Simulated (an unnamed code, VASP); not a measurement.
# Cross-check of LiTi (LiTi in the B2 ordering) between VASP and the unnamed code

One calculation is typed for both programs; each brings its own data sets. How far apart do they land? The cell is generated by rule, not measured, and may not be a known phase. Of the first pair: The two relaxations start from unlike cells of this crystal (the structure described is the unnamed code's start), so only their ends are compared.

Method: plane waves, with VASP 6.6.1 beside it; LDA, in the unnamed code.

**1. The structure**

Symmetry: Pm-3m, No. 221, cubic system. The conventional cell has a = 3.389 Å, b = 3.389 Å, c = 3.389 Å, α = 90.00°, β = 90.00°, γ = 90.00°. Nearest to Li lie 8 Ti at 2.93 Å. Nearest to Ti lie 8 Li at 2.93 Å. Farther neighbours are not listed.

**2. VASP: relaxation of cell and atoms, LDA, pair 1**

The relaxed volume is the usual yardstick between codes: in a stiff, nearly cubic crystal its relative difference is about their pressure difference at one cell divided by the bulk modulus.

Lines of VASP's logs that name or quote its potential files are left out.

File INCAR:

```
SYSTEM = LiTi
PREC = Accurate
ENCUT = 750
EDIFF = 1E-07
NELM = 120
ISMEAR = 0
SIGMA = 0.1
LREAL = .FALSE.
ALGO = Normal
GGA = CA
NBANDS = 13
LASPH = .TRUE.
LORBIT = 11
LWAVE = .FALSE.
LCHARG = .FALSE.
ISIF = 3
IBRION = 2
NSW = 80
EDIFFG = -0.005
GGA_COMPAT = .FALSE.
NELMIN = 4
```

File POSCAR:

```
LiTi
1.0
    3.0930830950      0.0000000000      0.0000000000
    0.0000000000      3.0930830950      0.0000000000
    0.0000000000      0.0000000000      3.0930830950
Li Ti
1 1
Direct
    0.0000000000      0.0000000000      0.0000000000
    0.5000000000      0.5000000000      0.5000000000
```

File KPOINTS:

```
Automatic mesh
0
Gamma
6 6 6
0 0 0
```

Potentials, in the order of the species: Li_sv and Ti_sv (LDA family, release 64).

Run with:

```
mpirun -np 1 vasp_std
```

Numbers of over 12 decimals in the logs are rounded to 6 here.

Log:

```text
[banner, memory and clock lines left out]
running    1 mpi-ranks, on    1 nodes
 distrk:  each k-point on    1 cores,    1 groups
 distr:  one band on    1 cores,    1 groups

 POSCAR found type information on POSCAR LiTi
 POSCAR found :  2 types and       2 ions
 LDA part: xc-table for (Slater(with rela. corr.)+CA(PZ))
 , standard interpolation
 POSCAR, INCAR and KPOINTS ok, starting setup
 FFT: planning ... GRIDC
 FFT: planning ... GRID_SOFT
 FFT: planning ... GRID
 WAVECAR not read
 entering main loop
       N       E                     dE             d eps       ncg     rms          rms(c)
DAV:   1     0.131682209877E+03    0.13168E+03   -0.86626E+03   520   0.160E+03
DAV:   2     0.194752312178E+00   -0.13149E+03   -0.12781E+03   520   0.375E+02
DAV:   3    -0.113994868589E+02   -0.11594E+02   -0.11419E+02   930   0.915E+01
DAV:   4    -0.118010163922E+02   -0.40153E+00   -0.40117E+00   617   0.158E+01
DAV:   5    -0.118144583360E+02   -0.13442E-01   -0.13439E-01   780   0.245E+00    0.886E+00
DAV:   6    -0.957618244813E+01    0.22383E+01   -0.88603E+00   574   0.331E+01    0.355E+00
DAV:   7    -0.950716520532E+01    0.69017E-01   -0.65017E-01   540   0.989E+00    0.145E+00
DAV:   8    -0.952898132170E+01   -0.21816E-01   -0.11833E-01   698   0.289E+00    0.748E-01
DAV:   9    -0.951690732116E+01    0.12074E-01   -0.32514E-02   583   0.199E+00    0.101E-01
DAV:  10    -0.951709666588E+01   -0.18934E-03   -0.10364E-03   650   0.324E-01    0.202E-02
DAV:  11    -0.951709365594E+01    0.30099E-05   -0.14607E-04   652   0.125E-01    0.248E-02
DAV:  12    -0.951709058828E+01    0.30677E-05   -0.20035E-05   603   0.507E-02    0.426E-03
DAV:  13    -0.951708999501E+01    0.59327E-06   -0.11124E-06   698   0.120E-02    0.776E-04
DAV:  14    -0.951709000119E+01   -0.61780E-08   -0.58468E-08   375   0.238E-03
   1 F= -.95170900E+01 E0= -.95050358E+01  d E =-.951709E+01
 curvature:   0.00 expect dE= 0.000E+00 dE for cont linesearch  0.000E+00
 trial: gam= 0.00000 g(F)=  0.000E+00 g(S)=  0.376E-04 ort = 0.000E+00 (trialstep = 0.100E+01)
 search vector abs. value=  0.376E-04
 bond charge predicted
       N       E                     dE             d eps       ncg     rms          rms(c)
DAV:   1    -0.951783258328E+01   -0.74259E-03   -0.11263E-02   585   0.137E+00    0.229E-01
DAV:   2    -0.951719516378E+01    0.63742E-03   -0.37918E-03   553   0.757E-01    0.689E-02
DAV:   3    -0.951709426358E+01    0.10090E-03   -0.34048E-04   571   0.215E-01    0.211E-02
DAV:   4    -0.951709944243E+01   -0.51789E-05   -0.69185E-05   610   0.516E-02    0.140E-02
DAV:   5    -0.951710967712E+01   -0.10235E-04   -0.16822E-05   691   0.247E-02    0.381E-03
DAV:   6    -0.951711116456E+01   -0.14874E-05   -0.44620E-06   736   0.100E-02    0.350E-03
DAV:   7    -0.951711158262E+01   -0.41806E-06   -0.71522E-07   605   0.731E-03    0.978E-04
DAV:   8    -0.951711158798E+01   -0.53624E-08   -0.11959E-07   539   0.181E-03
   2 F= -.95171116E+01 E0= -.95050654E+01  d E =-.215868E-04
 trial-energy change:   -0.000022  1 .order   -0.000021   -0.000038   -0.000005
 step:   1.1645(harm=  1.1645)  dis= 0.00000  next Energy=    -9.517112 (dE=-0.219E-04)
 reached required accuracy - stopping structural energy minimisation
```

Hardware: 1 MPI rank of Intel Xeon Platinum 8488C (Sapphire Rapids), shared host.

From OUTCAR (step 2):

```text
ion  position               nearest neighbor table
   1  0.000  0.000  0.000-   2 2.68   2 2.68   2 2.68   2 2.68   2 2.68   2 2.68   2 2.68   2 2.68

  LATTYP: Found a simple cubic cell.
 ALAT       =     3.0930830950

 Subroutine GETGRP returns: Found 48 space group operations
 (whereof 48 operations were pure point group operations)

The static configuration has the point symmetry O_h .

 Found     20 irreducible k-points:

   k-points           NKPTS =     20   k-points in BZ     NKDIM =     20   number of bands    NBANDS=     13

   dimension x,y,z NGX =    28 NGY =   28 NGZ =   28
   dimension x,y,z NGXF=    56 NGYF=   56 NGZF=   56

   ENCUT  =  750.0 eV  55.12 Ry    7.42 a.u.   6.91  6.91  6.91*2*pi/ulx,y,z

   NELECT =      15.0000    total number of electrons

 k-points in reciprocal lattice and weights: Automatic mesh
   0.00000000  0.00000000  0.00000000       0.005
   0.16666667  0.00000000  0.00000000       0.028
   0.33333333  0.00000000  0.00000000       0.028
   0.50000000  0.00000000  0.00000000       0.014
   0.16666667  0.16666667  0.00000000       0.056
   0.33333333  0.16666667  0.00000000       0.111
   0.50000000  0.16666667  0.00000000       0.056
   0.33333333  0.33333333  0.00000000       0.056
   0.50000000  0.33333333  0.00000000       0.056
[...]
0.50000000  0.50000000  0.33333333       0.028
   0.50000000  0.50000000  0.50000000       0.005

 average (electrostatic) potential at core
       1 -61.0369       2 -75.3508

 E-fermi :   5.3118

 k-point     1 :       0.0000    0.0000    0.0000
  band No.  band energies     occupation
    ...
      4     -27.2457      2.00000
      5     -27.2457      2.00000
      6       0.4376      2.00000
      7       4.7362      2.00000
      8       4.7362      2.00000
      9       7.7463      0.00000
     10       7.7463      0.00000
     11       7.7463      0.00000
     12      13.1767      0.00000
     13      13.1767      0.00000

 k-point     2 :       0.1667    0.0000    0.0000
  band No.  band energies     occupation
    ...
      4     -27.2410      2.00000
      5     -27.2410      2.00000
      6       0.8228      2.00000
      7       4.8372      2.00000
      8       4.8569      2.00000
      9       7.3474      0.00000
     10       7.3474      0.00000
     11       7.7743      0.00000
     12      11.7194      0.00000
     13      13.9896      0.00000

 k-point     3 :       0.3333    0.0000    0.0000
  band No.  band energies     occupation
    ...
      4     -27.2318      2.00000
      5     -27.2318      2.00000
      6       1.7374      2.00000
      7       4.9501      2.00000
      8       5.1150      1.99462
      9       6.7136      0.00000
     10       6.7136      0.00000
     11       7.8310      0.00000
     12       9.8463      0.00000
     13      15.9121      0.00000

  Total       -0.0032212     -0.0032212     -0.0032212     -0.0000000      0.0000000      0.0000000
  in kB       -0.1746908     -0.1746908     -0.1746908     -0.0000000      0.0000000      0.0000000
  external PRESSURE =      -0.1746908 kB  Pullay stress =       0.0000000 kB

  energy-cutoff  :      750.00
  volume of cell :       29.54
      direct lattice vectors                 reciprocal lattice vectors
     3.091381366 -0.000000000 -0.000000000     0.323479986  0.000000000 -0.000000000
    -0.000000000  3.091381366 -0.000000000     0.000000000  0.323479986 -0.000000000
     0.000000000  0.000000000  3.091381366     0.000000000  0.000000000  0.323479986

 POSITION                                       TOTAL-FORCE (eV/Angst)
 -----------------------------------------------------------------------------------
      0.00000      0.00000      0.00000         0.000000     -0.000000      0.000000
      1.54569      1.54569      1.54569        -0.000000      0.000000      0.000000
 -----------------------------------------------------------------------------------
    total drift:                                0.000000      0.000000      0.000000

  FREE ENERGIE OF THE ION-ELECTRON SYSTEM (eV)
  ---------------------------------------------------
  free  energy   TOTEN  =        -9.5171115880 eV

  energy  without entropy=       -9.4930191528  energy(sigma->0) =       -9.50506537

 reached required accuracy - stopping structural energy minimisation

 total charge
# of ion       s       p       d       tot
------------------------------------------
    1        2.071   0.120   0.000   2.191
    2        2.239   6.075   1.880  10.194
--------------------------------------------------
tot          4.309   6.195   1.880  12.385

[... 3 further parts left out ...]
```

CONTCAR:

```
LiTi
   1.00000000000000
     3.0913813659035347   -0.0000000000000000   -0.0000000000000000
    -0.0000000000000000    3.0913813659035347   -0.0000000000000000
     0.0000000000000000    0.0000000000000000    3.0913813659035347
  Li              Ti
     1     1
Direct
     0.0000000000000000    0.0000000000000000    0.0000000000000000
     0.5000000000000000    0.5000000000000000    0.5000000000000000
```

**3. The unnamed code: relaxation of cell and atoms, LDA, pair 1**

The unnamed code runs on its default PAW (the set named soft_2) files.

Its own start cell and the same functional (in two slightly different forms), mesh and smearing now go to the unnamed code, which takes its cutoff from its data sets.

File input.yaml:

```yaml
crystal:
  lattice:
    - [3.38852, 0.0, 0.0]
    - [0.0, 3.38852, 0.0]
    - [0.0, 0.0, 3.38852]
  atoms:
    - { symbol: Li, position: [0.0, 0.0, 0.0] }
    - { symbol: Ti, position: [0.5, 0.5, 0.5] }
kpoints:
  mp_grid: { grid: [6, 6, 6] }
hamiltonian:
  xc: lda
scf:
  occupations: { method: gaussian, width: 0.1 }
output:
  forces: true
  stress: true
  eigenvalues: true
relax:
  adjacent_minimum: "off"
  f_tol: 0.05
  max_steps: 80
  cell: { stress_tol: 0.5 }
```

Run with:

```
dft run input.yaml --threads 4 --pin off --max-ram 8192MiB --backend cpu --events-out ev --progress --plain --runs-dir out
```

Log:

```text
The last accepted step is kept in <dir> (removed where the run ends without a failure and the disk answers)
Engine: dft, aarch64-unknown-linux-gnu
Pseudopotentials: kind: paw
Pseudopotential: Li, paw, valence charge 3, recommended cutoff 420 eV (normal), Li.paw
Pseudopotential: Ti, paw, valence charge 12, recommended cutoff 420 eV (normal), Ti.paw
Functional definition: SPW92
  exchange = slater_x
  correlation = pw_c
Crystal: 2 atoms, lattice volume = 38.907 Å³
Basis set: ecut = 420 eV, 751 PW (Γ)
Bands: 12, of which v1, the nominal top of the filled ones, is band 8 counted from 1 (7 counted from 0)
Symmetry: 48 space group operations
Space group: Pm-3m (ITA 221), of the structure as read, at distance tolerance 3.4e-5 Å
k-points: 20 of 216
Non-local potential: Li, projectors of the file, l = 0: 3, l = 1: 2, l = 2: 1
Non-local potential: Ti, projectors of the file, l = 0: 3, l = 1: 2, l = 2: 3, l = 3: 1
PAW form: soft (Blöchl's): semilocal exchange-correlation on the pseudo side does not see the compensation charge
PAW frozen core: Ti, regenerated for the run's functional, and the local potential with it (the file was generated under x = pbe(κ = 0.804, μ = 0.219515), c = pbe(β = 0.066725))
PAW one-centre angular grid: Li, 110 points (default); XC on 64 Gauss nodes
PAW one-centre angular grid: Ti, 590 points (default); XC on 64 Gauss nodes
Initial density: superposition of atomic densities (neutral atoms: chi_scale 0, normalization atom), corrected by the library's trained network
Initial wavefunctions: pseudopotential atomic-orbital guess
Functional: x = slater, c = lda
SCF iter   1: F=—  HF=-2650.479613 eV  |F-HF|=—  |Δ(HF+E_count)|=         —  Δρ=5.44e-3  dr2=1.50e-2  ethr=1.77e-3  ⟨swp⟩=4.1  Hψ=1138  notcnv=0
preconditioner: auto → none  [metal: Δε(μ)=0.058 eV  Ē_g=2.644 eV  σ=0.100 eV  W_gap=0.32  n_scr=6 (ndim 8)  ℏωp=13.3 eV  f_vac=0.000  D(μ)=5.47/eV (n_scr^D=80)  sad-step TF]
SCF iter   2: F=—  HF=-2650.474363 eV  |F-HF|=—  |Δ(HF+E_count)|=   5.25e-3  Δρ=3.61e-3  dr2=9.39e-3  ethr=9.99e-5  ⟨swp⟩=2.0  Hψ=420  notcnv=0
SCF iter   3: F=—  HF=-2650.471719 eV  |F-HF|=—  |Δ(HF+E_count)|=   2.64e-3  Δρ=6.23e-4  dr2=1.01e-4  ethr=6.26e-5  ⟨swp⟩=2.1  Hψ=351  notcnv=0
SCF iter   4: F=—  HF=-2650.471703 eV  |F-HF|=—  |Δ(HF+E_count)|=   1.53e-5  Δρ=1.30e-4  dr2=3.09e-6  ethr=6.72e-7  ⟨swp⟩=1.6  Hψ=257  notcnv=0
SCF iter   5: F=—  HF=-2650.471702 eV  |F-HF|=—  |Δ(HF+E_count)|=   1.35e-6  Δρ=1.18e-5  dr2=4.48e-8  ethr=2.06e-8  ⟨swp⟩=2.2  Hψ=310  notcnv=0
SCF iter   6: F=-2650.471702 eV  HF=-2650.471702 eV  |F-HF|=4.55e-13  |Δ(HF+E_count)|=   1.01e-8  Δρ=8.87e-7  dr2=2.06e-10  ethr=2.99e-10  ⟨swp⟩=1.8  Hψ=735  notcnv=0
SCF 1 converged in 6 iterations: F = -2650.471702 eV  dr2 = 2.06e-10
  greatest PAW one-centre occupation: 1.000 electrons in one spin orbital (limit 2), on the Li atom at site 0 (counted from 0), in its partial waves of l = 0
relax step   1: F+E_penalty+E_count = -2650.47170191 eV  Δ(F+E_penalty+E_count) = +0.000e0 eV  max|allowed force component| = 4.277e-30 eV/Å  Δτ_max = 0.0000 Å  P = -10.668 GPa  Ω = 38.907 Å³  (6 SCF iters, dr2 threshold 1.00e-7 eV, accepted)
[...]
relax step   2: F+E_penalty+E_count = -2650.77266914 eV  Δ(F+E_penalty+E_count) = -3.010e-1 eV  max|allowed force component| = 2.613e-30 eV/Å  Δτ_max = 0.0000 Å  P = -6.455 GPa  Ω = 33.490 Å³  energy of the carried Pulay correction = +5.133e-4 eV  (6 SCF iters, dr2 threshold 2.00e-7 eV, accepted)
[...]
relax step   3: F+E_penalty+E_count = -2650.85356223 eV  Δ(F+E_penalty+E_count) = -8.089e-2 eV  max|allowed force component| = 1.055e-29 eV/Å  Δτ_max = 0.0000 Å  P = +2.178 GPa  Ω = 28.708 Å³  energy of the carried Pulay correction = +1.035e-3 eV  (6 SCF iters, dr2 threshold 2.00e-7 eV, accepted)
[...]
relax step   4: F+E_penalty+E_count = -2650.85940432 eV  Δ(F+E_penalty+E_count) = -5.842e-3 eV  max|allowed force component| = 1.686e-29 eV/Å  Δτ_max = 0.0000 Å  P = -0.138 GPa  Ω = 29.671 Å³  energy of the carried Pulay correction = +9.240e-4 eV  (6 SCF iters, dr2 threshold 2.00e-7 eV, accepted)
[...]
relax step   5: F+E_penalty+E_count = -2650.85898708 eV  Δ(F+E_penalty+E_count) = +4.172e-4 eV  max|allowed force component| = 1.265e-29 eV/Å  Δτ_max = 0.0000 Å  P = -0.149 GPa  Ω = 29.671 Å³  stress off target by 1.49e-1 GPa  SCF on the basis re-selected at this cell (its energy is not comparable with the rows above)  (7 SCF iters)
basis re-selected at this cell: Δ(F+E_penalty+E_count) = +4.172e-4 eV, ΔP = -0.011 GPa vs the last step (what re-selecting the basis moved, of the pressure what is left beyond the Pulay correction that the steps carried, after the strain that the cell walked since its last selection, with what the two solves' SCF thresholds leave and, on support functions, any second-order correction that the steps lacked; it is no m [...]
SCF converged after 7 iterations
Free energy (F): -2650.858987 eV
Harris-Foulkes:  -2650.858987 eV  (|F-HF|=0.00e0)
Internal energy: -2650.834870 eV  (E = F + TS)
E sigma→0 (E₀):  -2650.846928 eV
Entropy (-TS):   -0.024117 eV (-12.059 meV/atom)
Fermi energy:    8.395016 eV
--- Per-component energies (eV) ---
  E_band       = -275.257883
  E_kinetic    = 294.416982
  E_local      = -1083.505869  (includes V_loc(G=0)·N_el)
  E_nonlocal   = -19.522700
  E_hartree    = 425.474673
  E_xc         = -106.431657
  E_vxc        = -134.371702  (∫ρ·V_xc dr)
  E_paw        = -1017.736213  (= ΣΔE_a)
  E_vpaw       = -183.224023  (= ΣTr[D̂ρ^β])
  E_aug_tail   = 0.000083  (compensation charges beyond the density's cutoff)
  E_ewald      = -1143.856118
  E_core_change = 0.325950  (= ΣΔE_core)
  E_smearing   = -0.024117  (= −TS)
  E_closure    = -0.000000  (closes the sum)
  Σ components = -2650.858987   (vs F -2650.858987, Δ=0.00e0)
--- Forces (eV/Å), atoms counted from 1 ---
  atom   1  Li    -0.00000000     0.00000000    -0.00000000
  atom   2  Ti     0.00000000    -0.00000000    -0.00000000
  max |Σ_I F_I| component: 2.52e-29 eV/Å
--- Stress (GPa, compression-positive) ---
       -0.148979       0.000000       0.000000
        0.000000      -0.148979       0.000000
        0.000000       0.000000      -0.148979
  P = ⅓ Tr σ = -0.1490 GPa (-1.490 kbar)
--- Band table (eV; the first three rows and the last of 20) ---
  k-point 0: bands = [... 4 lower, -24.1955, 3.5320, 7.8235, 7.8235, 10.8225, 10.8225, 10.8225, 16.2318]
  k-point 1: bands = [... 4 lower, -24.1910, 3.9155, 7.9227, 7.9437, 10.4251, 10.4251, 10.8504, 14.7768]
  k-point 2: bands = [... 4 lower, -24.1818, 4.8269, 8.0287, 8.2006, 9.7938, 9.7938, 10.9069, 12.9100]
  k-point 19: bands = [... 4 lower, -24.3520, 7.1036, 7.1036, 7.1036, 11.6401, 11.6401, 14.3647, 14.3647]
--- Relaxed structure (4 steps of the walk, 4 accepted, 1 SCFs on fresh bases) ---
  F+E_penalty+E_count = -2650.85898708 eV   max|allowed force component| = 1.265e-29 eV/Å   (the final SCF, on the basis selected at the relaxed cell)
  cell:  # Å, volume = 29.6714 Å³
    - [3.095847, 0, 0]
    - [0, 3.095847, 0.0]
    - [0, 0.0, 3.095847]
  atoms:
    - { symbol: Li, position: [0, 0, 0] }
    - { symbol: Ti, position: [0.5, 0.500000, 0.500000] }
```

The job ended after 1.2 s (4 threads of Arm Neoverse V2, shared host; peak memory 0.29 GiB).

**4. Differences**

Known differences besides the potentials themselves: the two LDA forms differ slightly; the cutoff is 420 eV in the unnamed code and 750 eV in VASP; VASP's log shows a relativistic correction to its local exchange, the unnamed code's none; the unnamed code adds a Pulay correction to the stress that steers its cell, VASP none. Total energies have different zeros and are not compared.

Both answers:

| quantity | unnamed code | VASP | difference |
| --- | --- | --- | --- |
| volume (Å³) | 29.67 | 29.54 | +0.43 % |
| edge a after relaxation, in the typed setting (Å) | 3.096 | 3.091 | +0.14 % |

(Part 1 of 2 ends here.)

[Lines on the potential files, build, host, timing and source positions are cut from VASP's logs without a mark.]

[Logs are printed without paths, hosts, clocks, repeated set-up lines and the standing remarks that a program may print on its own settings, such as how far it seeks lower states.]

[Hosts, paths, dates, database ids (printed as entryN), source tags and the programs' standing remarks are cut or masked in the printed files.]

[VASP runs that did not converge can be left out without a line of their own.]
